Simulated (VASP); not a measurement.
Calculation: PBE GGA, VASP's PBE PAW potentials (set 64) (plane waves; VASP 6.6.1).

A VASP calculation is set up with these files.

**KPOINTS**
```
K-points
0
G
  4 4 1
0 0 0
```

### POSCAR
```
GaN(110) slab
1
    5.5766060597     0.0000000000     0.0000000000
    0.0000000000     5.2405982405     0.0000000000
    0.0000000000     0.0000000000    29.6278915715
Ga N
18 18
Direct
  0.1528242389   0.0111633102   0.2845791298
  0.8471757611   0.5111633102   0.2845791298
  0.6693786233   0.9984038566   0.3359964009
  0.3306213767   0.4984038566   0.3359964009
  0.1648739022   0.0014412552   0.3912909758
  0.8351260978   0.5014412552   0.3912909758
  0.6672522245   0.9997102786   0.4455979846
  0.3327477755   0.4997102786   0.4455979846
  0.1662546215   0.0003528074   0.5000000000
  0.8337453785   0.5003528074   0.5000000000
  0.6672522245   0.9997102786   0.5544020154
  0.3327477755   0.4997102786   0.5544020154
  0.1648739022   0.0014412552   0.6087090242
  0.8351260978   0.5014412552   0.6087090242
  0.6693786233   0.9984038566   0.6640035991
  0.3306213767   0.4984038566   0.6640035991
  0.1528242389   0.0111633102   0.7154208702
  0.8471757611   0.5111633102   0.7154208702
  0.1630320053   0.3684444961   0.2819845733
  0.8369679947   0.8684444961   0.2819845733
  0.6628605433   0.3748859412   0.3364127602
  0.3371394567   0.8748859412   0.3364127602
  0.1666920773   0.3769923599   0.3917947045
  0.8333079227   0.8769923599   0.3917947045
  0.6663998739   0.3768535974   0.4456052889
  0.3336001261   0.8768535974   0.4456052889
  0.1667317644   0.3768570024   0.5000000000
  0.8332682356   0.8768570024   0.5000000000
  0.6663998739   0.3768535974   0.5543947111
  0.3336001261   0.8768535974   0.5543947111
  0.1666920773   0.3769923599   0.6082052955
  0.8333079227   0.8769923599   0.6082052955
  0.6628605433   0.3748859412   0.6635872398
  0.3371394567   0.8748859412   0.6635872398
  0.1630320053   0.3684444961   0.7180154267
  0.8369679947   0.8684444961   0.7180154267
```

**INCAR**
```
ALGO = Normal
DIPOL = 0.5 0.5 0.5
EDIFF = 1E-6
ENCUT = 450
GGA = PE
IDIPOL = 3
ISMEAR = 0
LASPH = .TRUE.
LCHARG = .FALSE.
LDIPOL = .TRUE.
LMAXMIX = 4
LORBIT = 11
LREAL = Auto
LVHAR = .TRUE.
LWAVE = .FALSE.
NELM = 100
NELMIN = 4
PREC = Normal
SIGMA = 0.05
SYSTEM = GaN(110) slab
```

POTCAR, in this order: Ga_d N (PBE.64 set). Program: vasp_std. Read from the step before: WAVECAR.

The resulting files:

OSZICAR:
```
       N       E                     dE             d eps       ncg     rms          rms(c)
DAV:   1    -0.212502116368E+03   -0.21250E+03   -0.95425E-06  3144   0.831E-03    0.117E-03
DAV:   2    -0.212502116400E+03   -0.32203E-07   -0.15216E-06  2664   0.890E-03    0.821E-04
DAV:   3    -0.212502116362E+03    0.38366E-07   -0.28906E-07  2520   0.621E-03    0.466E-04
DAV:   4    -0.212502116337E+03    0.24789E-07   -0.16426E-07  2320   0.274E-03
   1 F= -.21250212E+03 E0= -.21250212E+03  d E =-.239511E-14
```

OUTCAR:
```
------------------------ aborting loop because EDIFF is reached ----------------------------------------
  FORCE on cell =-STRESS in cart. coord.  units (eV):
  Direction    XX          YY          ZZ          XY          YZ          ZX
  --------------------------------------------------------------------------------------
  Total       -5.8447040     -4.5013957     -8.9724000      0.0000000      0.0000000      0.0000000
  in kB      -10.8148755     -8.3292558    -16.6022760      0.0000000      0.0000000      0.0000000
  external PRESSURE =     -11.9154691 kB  Pullay stress =       0.0000000 kB
  volume of cell :      865.87
      direct lattice vectors                 reciprocal lattice vectors
     5.576606060  0.000000000  0.000000000     0.179320538  0.000000000  0.000000000
     0.000000000  5.240598240  0.000000000     0.000000000  0.190817909  0.000000000
     0.000000000  0.000000000 29.627891572     0.000000000  0.000000000  0.033751980
 POSITION                                       TOTAL-FORCE (eV/Angst)
 -----------------------------------------------------------------------------------
      0.85224      0.05850      8.43148        -0.815248      0.239493      0.948079
      4.72437      2.67880      8.43148         0.815248      0.239493      0.948079
      3.73286      5.23223      9.95486         0.115032     -0.143559     -0.396462
      1.84375      2.61193      9.95486        -0.115032     -0.143559     -0.396462
      0.91944      0.00755     11.59313         0.152505     -0.065280      0.004931
      4.65717      2.62785     11.59313        -0.152505     -0.065280      0.004931
      3.72100      5.23908     13.20213        -0.083627      0.050738      0.079183
      1.85560      2.61878     13.20213         0.083627      0.050738      0.079183
      0.92714      0.00185     14.81395         0.034905     -0.019850      0.000000
      4.64947      2.62215     14.81395        -0.034905     -0.019850      0.000000
      3.72100      5.23908     16.42576        -0.083627      0.050738     -0.079183
      1.85560      2.61878     16.42576         0.083627      0.050738     -0.079183
      0.91944      0.00755     18.03476         0.152505     -0.065280     -0.004931
      4.65717      2.62785     18.03476        -0.152505     -0.065280     -0.004931
      3.73286      5.23223     19.67303         0.115032     -0.143559      0.396462
      1.84375      2.61193     19.67303        -0.115032     -0.143559      0.396462
      0.85224      0.05850     21.19641        -0.815248      0.239493     -0.948079
      4.72437      2.67880     21.19641         0.815248      0.239493     -0.948079
      0.90917      1.93087      8.35461        -0.101366     -0.059626     -0.084860
      4.66744      4.55117      8.35461         0.101366     -0.059626     -0.084860
      3.69651      1.96463      9.96720         0.034532     -0.045467     -0.273975
      1.88009      4.58493      9.96720        -0.034532     -0.045467     -0.273975
      0.92958      1.97567     11.60805        -0.010700      0.018176     -0.197036
      4.64703      4.59596     11.60805         0.010700      0.018176     -0.197036
      3.71625      1.97494     13.20235         0.022988      0.015475     -0.068561
      1.86036      4.59524     13.20235        -0.022988      0.015475     -0.068561
      0.92980      1.97496     14.81395        -0.008123     -0.000051      0.000000
      4.64681      4.59526     14.81395         0.008123     -0.000051      0.000000
      3.71625      1.97494     16.42555         0.022988      0.015475      0.068561
      1.86036      4.59524     16.42555        -0.022988      0.015475      0.068561
      0.92958      1.97567     18.01984        -0.010700      0.018176      0.197036
      4.64703      4.59596     18.01984         0.010700      0.018176      0.197036
      3.69651      1.96463     19.66069         0.034532     -0.045467      0.273975
      1.88009      4.58493     19.66069        -0.034532     -0.045467      0.273975
      0.90917      1.93087     21.27328        -0.101366     -0.059626      0.084860
      4.66744      4.55117     21.27328         0.101366     -0.059626      0.084860
 -----------------------------------------------------------------------------------
    total drift:                                0.000000      0.063667     -0.000245
  FREE ENERGIE OF THE ION-ELECTRON SYSTEM (eV)
  ---------------------------------------------------
  free  energy   TOTEN  =      -212.5021163369 eV

  energy  without entropy=     -212.5021163369  energy(sigma->0) =     -212.50211634

 total charge

# of ion       s       p       d       tot
------------------------------------------
    1        0.846   0.781  10.119  11.746
    2        0.846   0.781  10.119  11.746
    3        0.780   0.844  10.156  11.781
    4        0.780   0.844  10.156  11.781
    5        0.782   0.851  10.156  11.788
    6        0.782   0.851  10.156  11.788
    7        0.783   0.867  10.165  11.815
    8        0.783   0.867  10.165  11.815
    9        0.782   0.860  10.161  11.804
   10        0.782   0.860  10.161  11.804
   11        0.783   0.867  10.165  11.815
   12        0.783   0.867  10.165  11.815
   13        0.782   0.851  10.156  11.788
   14        0.782   0.851  10.156  11.788
   15        0.780   0.844  10.156  11.781
   16        0.780   0.844  10.156  11.781
   17        0.846   0.781  10.119  11.746
   18        0.846   0.781  10.119  11.746
   19        1.249   2.406   0.000   3.655
   20        1.249   2.406   0.000   3.655
   21        1.237   2.462   0.000   3.699
   22        1.237   2.462   0.000   3.699
   23        1.232   2.485   0.000   3.717
   24        1.232   2.485   0.000   3.717
   25        1.231   2.481   0.000   3.712
   26        1.231   2.481   0.000   3.712
   27        1.231   2.487   0.000   3.717
   28        1.231   2.487   0.000   3.717
   29        1.231   2.481   0.000   3.712
   30        1.231   2.481   0.000   3.712
   31        1.232   2.485   0.000   3.717
   32        1.232   2.485   0.000   3.717
   33        1.237   2.462   0.000   3.699
   34        1.237   2.462   0.000   3.699
   35        1.249   2.406   0.000   3.655
   36        1.249   2.406   0.000   3.655
--------------------------------------------------
tot         36.586  59.404 182.707 278.697
```
(Selected blocks of OUTCAR.)

The run did not end as a converged relaxation.  At this cut-off the stress carries a Pulay error, which pulls relaxed volumes low.

The cell is a thin slab with vacuum, built from GaN (wurtzite): (110) face.
